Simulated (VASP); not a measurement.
# CSeO: structure and properties in VASP, part 3 of 5

Aim: relax CSeO, then compute properties on the relaxed cell. The cell is invented: it takes the structure of a Materials Project entry for CSO (space group 8 there), with some of its atoms replaced by other elements, volume scaled by an estimate. It may not be a known or stable phase. The atoms of the start are displaced at random from the sites of a Cm cell.

VASP 6.6.1, plane waves and PAW; the level of theory is named at each step.

So far, gap on the k-mesh (eV): step 3 (relaxing cell and atoms (LDA)) 3.45.

## (7) Total and projected DOS (LDA)

Level of this step: LDA; plane waves and PAW (Se, O, C); invented cell (VASP).

Here the states are counted by energy and projected on the atoms. The mesh is finer than in the run before.

The input, INCAR:

```
SYSTEM = CSeO
PREC = Accurate
ENCUT = 520
EDIFF = 1E-06
NELM = 100
ISMEAR = -5
SIGMA = 0.05
LREAL = .FALSE.
ALGO = Normal
GGA = CA
NBANDS = 21
LORBIT = 11
LWAVE = .FALSE.
LCHARG = .FALSE.
NEDOS = 2001
```

The input, POSCAR:

```
CSeO
1.0
    2.5769889700     -2.9785923200      0.0000000000
    2.5769889700      2.9785923200      0.0000000000
   -0.8975214400      0.0000000000      3.8488057500
Se O C
1 1 1
Direct
    0.2913478560      0.2913478560      0.9583943580
    0.7903195000      0.7903195000      0.4604760850
    0.5870997410      0.5870997410      0.2557775570
```

The input, KPOINTS:

```
Automatic mesh
0
Gamma
10 10 10
0 0 0
```

Potentials, in the order of the species: Se, O and C (LDA family, release 64).

Run with:

```sh
$ mpirun -np 1 vasp_std
```

The log of the run:

```text
[... set-up lines as in an earlier step ...]
 entering main loop
       N       E                     dE             d eps       ncg     rms          rms(c)
DAV:   1     0.619127668901E+02    0.61913E+02   -0.68978E+03 11860   0.656E+02
DAV:   2    -0.174730479713E+02   -0.79386E+02   -0.74643E+02 15180   0.155E+02
DAV:   3    -0.215041051139E+02   -0.40311E+01   -0.39876E+01 14593   0.334E+01
DAV:   4    -0.215319399547E+02   -0.27835E-01   -0.27827E-01 13961   0.331E+00
DAV:   5    -0.215321582165E+02   -0.21826E-03   -0.21826E-03 14587   0.288E-01    0.101E+01
DAV:   6    -0.205603889734E+02    0.97177E+00   -0.16862E+00 13440   0.119E+01    0.519E+00
DAV:   7    -0.203987436504E+02    0.16165E+00   -0.21969E-01 13405   0.404E+00    0.322E+00
DAV:   8    -0.203633580535E+02    0.35386E-01   -0.92423E-02 14349   0.164E+00    0.633E-01
DAV:   9    -0.203609772025E+02    0.23809E-02   -0.38309E-03 14090   0.480E-01    0.199E-01
DAV:  10    -0.203607440470E+02    0.23316E-03   -0.10043E-03 14059   0.170E-01    0.596E-02
DAV:  11    -0.203607260205E+02    0.18026E-04   -0.89023E-05 14015   0.704E-02    0.171E-02
DAV:  12    -0.203607284648E+02   -0.24443E-05   -0.11134E-05 14259   0.192E-02    0.660E-03
DAV:  13    -0.203607290075E+02   -0.54277E-06   -0.98833E-07 11692   0.653E-03
   1 F= -.20360729E+02 E0= -.20360729E+02  d E =0.000000E+00
```

The job ended after 2.4 min (1 MPI rank of Intel Xeon Platinum 8488C (Sapphire Rapids), shared host; peak memory 0.41 GiB).

From OUTCAR (step 7):

```text
   k-points           NKPTS =    282   k-points in BZ     NKDIM =    282   number of bands    NBANDS=     21

   NELECT =      16.0000    total number of electrons

 E-fermi :  -0.2315

 k-point     1 :       0.0000    0.0000    0.0000
  band No.  band energies     occupation
    ...
      4      -5.2895      2.00000
      5      -5.2876      2.00000
      6      -4.5382      2.00000
      7      -0.5200      2.00000
      8      -0.5154      2.00000
      9       3.2010      0.00000
     10       3.2215      0.00000
     11       4.3506      0.00000
     12       7.6699      0.00000
     13      10.9733      0.00000
    ...

  Total        0.0171977      0.0133205      0.0101510      0.0000000      0.0000000      0.0099023
  in kB        0.4663394      0.3612042      0.2752583      0.0000000      0.0000000      0.2685138
  external PRESSURE =       0.3676007 kB  Pullay stress =       0.0000000 kB

 POSITION                                       TOTAL-FORCE (eV/Angst)
 -----------------------------------------------------------------------------------
      0.64142      0.00000      3.68867         0.003469      0.000000      0.007576
      3.66000      0.00000      1.77228         0.002420      0.000000     -0.003393
      2.79633      0.00000      0.98444        -0.005889      0.000000     -0.004183
 -----------------------------------------------------------------------------------
    total drift:                               -0.000568      0.000000      0.000075

  FREE ENERGIE OF THE ION-ELECTRON SYSTEM (eV)
  ---------------------------------------------------
  free  energy   TOTEN  =       -20.3607290075 eV

  energy  without entropy=      -20.3607290075  energy(sigma->0) =      -20.36072901

[... 7 parts as in an earlier step ...]

[... 9 further parts left out ...]
```

Numbers from this step:

* irreducible k-points: 282
* Fermi energy: -0.2315 eV
* pressure: 0.03676 GPa
* valence top at k: 0, 0, 0.5
* conduction bottom at k: -0.1, -0.1, 0.1
* least direct gap at k: -0.3, 0, 0.1
* gap on the k-mesh: 3.418 eV
* least direct gap on the k-mesh: 3.708 eV

The density of states has structure finer than the step of the table below, so its rows give means over 1 eV, whole bins alone (the curve runs from -12.0 to 11.4 eV). Peaks (eV: height): total -5.7: 7, -5.2: 7.70, -0.8: 4.92, -0.3: 5.10; Se p -5.7: 0.512, -4.6: 0.665, -0.8: 1.86, -0.3: 2.19; O p -7.8: 1.45, -7.1: 1.06, -5.7: 2.37, -5.2: 3.17; C p -5.7: 1.23, -5.2: 1.43, 3.8: 0.952, 4.3: 0.934; Se d 3.6: 0.133, 5.9: 0.114, 8.2: 0.378, 9.4: 0.157.

States under -12.0 eV and over 11.4 eV are left out. The density of states by energy, zero at the valence-band top; means over each step; 7 of 8 lines; values in states/eV/cell:

| energy (eV) | total | Se p | O p | C p | Se d | Se s | C s |
| --- | --- | --- | --- | --- | --- | --- | --- |
| -9 | 0 | 0 | 0 | 0 | 0 | 0 | 0 |
| -8 | 1.01 | 0.0555 | 0.342 | 0.0196 | 0.00184 | 0.0753 | 0.150 |
| -7 | 0.988 | 0.0263 | 0.420 | 0.0512 | 0.00126 | 0.0529 | 0.112 |
| -6 | 1.90 | 0.140 | 0.648 | 0.333 | 0.0113 | 0.0478 | 0.0322 |
| -5 | 3.96 | 0.406 | 1.37 | 0.711 | 0.0331 | 0.226 | 0.0757 |
| -4 | 0.150 | 0.0343 | 0.0327 | 0.0268 | 0.00256 | 0.0194 | 0.00423 |
| -3 | 0 | 0 | 0 | 0 | 0 | 0 | 0 |
| -2 | 0.0112 | 0.00408 | 0.00144 | 2.1e-4 | 1.7e-5 | 2.9e-6 | 0 |
| -1 | 2.68 | 1.02 | 0.389 | 0.0634 | 0.00823 | 0.00391 | 0.00235 |
| 0 | 1.32 | 0.566 | 0.134 | 0.0586 | 0.00728 | 0.00252 | 0.00111 |
| 1 | 0 | 0 | 0 | 0 | 0 | 0 | 0 |
| 2 | 0 | 0 | 0 | 0 | 0 | 0 | 0 |
| 3 | 0.0850 | 0.00947 | 0.0124 | 0.0184 | 0.00284 | 2.4e-4 | 8.0e-5 |
| 4 | 3.12 | 0.320 | 0.483 | 0.825 | 0.102 | 0.00382 | 0.00270 |
| 5 | 0.876 | 0.0892 | 0.163 | 0.230 | 0.0268 | 0.00882 | 0.00297 |
| 6 | 1.37 | 0.273 | 0.0548 | 0.0560 | 0.0764 | 0.0627 | 0.110 |
| 7 | 0.561 | 0.120 | 0.0363 | 0.0242 | 0.0304 | 0.0269 | 0.0352 |
| 8 | 1.67 | 0.129 | 0.0406 | 0.0698 | 0.161 | 0.0234 | 0.0697 |
| 9 | 1.01 | 0.0491 | 0.0296 | 0.0409 | 0.0754 | 0.0162 | 0.00537 |
| 10 | 1.51 | 0.0943 | 0.0529 | 0.0555 | 0.108 | 0.0209 | 0.00424 |

The gap on this mesh is 3.42 eV. In the top eV of the valence band the largest shares in the PAW spheres are Se p 40 % and O p 13 %; in the lowest eV of the conduction band, C p 26 %, O p 15 % and Se p 10 %. The rest lies in smaller channels or between the spheres.

[end of part 3 of 5]

[Lines on the potential files, build, host, timing and source positions are cut from VASP's logs without a mark.]

[Logs are printed without paths, hosts, clocks, repeated set-up lines and the standing remarks that a program may print on its own settings, such as how far it seeks lower states.]

[Hosts, paths, dates, database ids (printed as entryN), source tags and the programs' standing remarks are cut or masked in the printed files.]

[A measured line is paired with the nearest computed mode of its activity, which favours agreement.]

[In band tables of VASP the shares of atoms and orbitals are scaled to a sum of 1 inside the atoms' spheres.]
